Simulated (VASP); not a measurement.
Level of theory: PBE GGA, VASP's PBE PAW potentials (set 64) (plane waves; VASP 6.6.1).

VASP ran on this input.

POSCAR:
```
Zr
1
    3.2091050000     0.0000000000     0.0000000000
   -1.6045530000     2.7791660000     0.0000000000
    0.0000000000     0.0000000000     5.1241180000
Zr
2
Direct
  0.3333330000   0.6666670000   0.2500000000
  0.6666670000   0.3333330000   0.7500000000
```

INCAR:
```
# general
SYSTEM  = Zr
PREC    = Accurate
ENCUT   = 300
LREAL   = .FALSE.
LASPH   = .TRUE.

# electronic loop
EDIFF   = 1E-6
NELM    = 100
ALGO    = Normal
LMAXMIX = 4

# smearing
ISMEAR  = 0
SIGMA   = 0.136

# functional
GGA     = PE

# ions
ISIF    = 2

# output
LWAVE   = .FALSE.
LCHARG  = .FALSE.
```

**KPOINTS**
```
Automatic mesh
0
G
16 16 9
```

POTCAR, in this order: Zr_sv (PBE.64 set). Program: vasp_std.

What VASP printed:

File OUTCAR:
```
 ion  position               nearest neighbor table
   1  0.333  0.667  0.250-   2 3.16   2 3.16   2 3.16   2 3.16   2 3.16   2 3.16
   2  0.667  0.333  0.750-   1 3.16   1 3.16   1 3.16   1 3.16   1 3.16   1 3.16
  LATTYP: Found a hexagonal cell.
 ALAT       =     3.2091050000
 C/A-ratio  =     1.5967436404
 Subroutine PRICEL returns:
 Original cell was already a primitive cell.
 Subroutine GETGRP returns: Found 24 space group operations
The static configuration has the point symmetry D_3d.
 The point group associated with its full space group is D_6h.
The dynamic configuration has the point symmetry D_3d.
 Subroutine INISYM returns: Found 24 space group operations
 Subroutine IBZKPT returns following result:
 Found    150 irreducible k-points:

 Following reciprocal coordinates:
            Coordinates               Weight
  0.000000  0.000000  0.000000      1.000000
  0.062500  0.000000  0.000000      6.000000
  0.125000  0.000000  0.000000      6.000000
  0.187500  0.000000  0.000000      6.000000
  0.250000  0.000000  0.000000      6.000000
  0.312500  0.000000  0.000000      6.000000
  0.375000  0.000000  0.000000      6.000000
  0.437500  0.000000  0.000000      6.000000
  0.500000  0.000000  0.000000      3.000000
  0.062500  0.062500  0.000000      6.000000
  0.125000  0.062500  0.000000     12.000000
  0.187500  0.062500  0.000000     12.000000
  0.250000  0.062500  0.000000     12.000000
  0.312500  0.062500  0.000000     12.000000
  0.375000  0.062500  0.000000     12.000000
  0.437500  0.062500  0.000000     12.000000
  0.125000  0.125000  0.000000      6.000000
  0.187500  0.125000  0.000000     12.000000
  0.250000  0.125000  0.000000     12.000000
  0.312500  0.125000  0.000000     12.000000
  0.375000  0.125000  0.000000     12.000000
  0.437500  0.125000  0.000000      6.000000
  0.187500  0.187500  0.000000      6.000000
  0.250000  0.187500  0.000000     12.000000
  0.312500  0.187500  0.000000     12.000000
  0.375000  0.187500  0.000000     12.000000
  0.250000  0.250000  0.000000      6.000000
  0.312500  0.250000  0.000000     12.000000
  0.375000  0.250000  0.000000      6.000000
  0.312500  0.312500  0.000000      6.000000
  0.000000  0.000000  0.111111      2.000000
  0.062500  0.000000  0.111111     12.000000
  0.125000  0.000000  0.111111     12.000000
  0.187500  0.000000  0.111111     12.000000
  0.250000  0.000000  0.111111     12.000000
  0.312500  0.000000  0.111111     12.000000
  0.375000  0.000000  0.111111     12.000000
  0.437500  0.000000  0.111111     12.000000
  0.500000  0.000000  0.111111      6.000000
  0.062500  0.062500  0.111111     12.000000
   k-points           NKPTS =    150   k-points in BZ     NKDIM =    150   number of bands    NBANDS=     16
   number of dos      NEDOS =    301   number of ions     NIONS =      2
   total plane-waves  NPLWV =   9720
   dimension x,y,z NGX =    18 NGY =   18 NGZ =   30
   dimension x,y,z NGXF=    36 NGYF=   36 NGZF=   60
   ions per type =               2
   PREC   = accura    normal or accurate (medium, high low for compatibility)
   ISTART =      0    job   : 0-new  1-cont  2-samecut
   ICHARG =      2    charge: 1-file 2-atom 10-const
   ISPIN  =      1    spin polarized calculation?
   LNONCOLLINEAR =      F non collinear calculations
   LSORBIT =      F    spin-orbit coupling
   INIWAV =      1    electr: 0-lowe 1-rand  2-diag
   ENCUT  =  300.0 eV  22.05 Ry    4.70 a.u.   4.53  4.53  7.24*2*pi/ulx,y,z
   NELM   =    100;   NELMIN=  2; NELMDL= -5     # of ELM steps
   EDIFF  = 0.1E-05   stopping-criterion for ELM
   LREAL  =      F    real-space projection
...
```

File OSZICAR:
```
       N       E                     dE             d eps       ncg     rms          rms(c)
DAV:   1     0.141560806368E+03    0.14156E+03   -0.10683E+04  5000   0.101E+03
DAV:   2    -0.665441394112E+01   -0.14822E+03   -0.14708E+03  6192   0.322E+02
DAV:   3    -0.175843083438E+02   -0.10930E+02   -0.10883E+02  9088   0.584E+01
DAV:   4    -0.177252908616E+02   -0.14098E+00   -0.14093E+00  5304   0.766E+00
DAV:   5    -0.177280620889E+02   -0.27712E-02   -0.27712E-02  7048   0.773E-01    0.147E+01
DAV:   6    -0.171444085161E+02    0.58365E+00   -0.89608E-01  5000   0.831E+00    0.591E+00
DAV:   7    -0.170191224974E+02    0.12529E+00   -0.58385E-01  6448   0.585E+00    0.106E+00
DAV:   8    -0.170221589067E+02   -0.30364E-02   -0.36707E-02  7216   0.156E+00    0.235E-01
DAV:   9    -0.170220960799E+02    0.62827E-04   -0.10142E-03  5648   0.276E-01    0.437E-02
DAV:  10    -0.170220161847E+02    0.79895E-04   -0.24195E-05  7040   0.332E-02    0.166E-02
DAV:  11    -0.170219939024E+02    0.22282E-04   -0.55800E-06  5232   0.223E-02    0.593E-03
DAV:  12    -0.170219956027E+02   -0.17003E-05   -0.39578E-07  3600   0.551E-03    0.219E-03
DAV:  13    -0.170219956553E+02   -0.52555E-07   -0.69136E-08  3136   0.254E-03
   1 F= -.17021996E+02 E0= -.17013178E+02  d E =-.176350E-01
```

File OUTCAR:
```
------------------------ aborting loop because EDIFF is reached ----------------------------------------
  FORCE on cell =-STRESS in cart. coord.  units (eV):
  Direction    XX          YY          ZZ          XY          YZ          ZX
  --------------------------------------------------------------------------------------
  Total        0.4337537      0.4337536      0.5520359     -0.0000001      0.0000000      0.0000000
  in kB       15.2067457     15.2067407     19.3535373     -0.0000027      0.0000000      0.0000000
  external PRESSURE =      16.5890079 kB  Pullay stress =       0.0000000 kB
  volume of cell :       45.70
      direct lattice vectors                 reciprocal lattice vectors
     3.209105000  0.000000000  0.000000000     0.311613363  0.179910144  0.000000000
    -1.604553000  2.779166000  0.000000000     0.000000000  0.359820176  0.000000000
     0.000000000  0.000000000  5.124118000     0.000000000  0.000000000  0.195155537
 POSITION                                       TOTAL-FORCE (eV/Angst)
 -----------------------------------------------------------------------------------
     -0.00000      1.85278      1.28103        -0.000000     -0.000000      0.000000
      1.60455      0.92639      3.84309         0.000000      0.000000      0.000000
 -----------------------------------------------------------------------------------
    total drift:                               -0.000971      0.000561     -0.000019
  FREE ENERGIE OF THE ION-ELECTRON SYSTEM (eV)
  ---------------------------------------------------
  free  energy   TOTEN  =       -17.0219956553 eV

  energy  without entropy=      -17.0043606526  energy(sigma->0) =      -17.01317815
```
(Selected blocks of OUTCAR.)

At this cut-off the stress carries a Pulay error, which pulls relaxed volumes low.

The structure comes from a computed database's Zr entry (hcp, P6_3/mmc) with its cell rescaled, so the pressure printed here isn't that of the entry's own cell; how it stands against other phases isn't given here. The cell was not relaxed at this level.
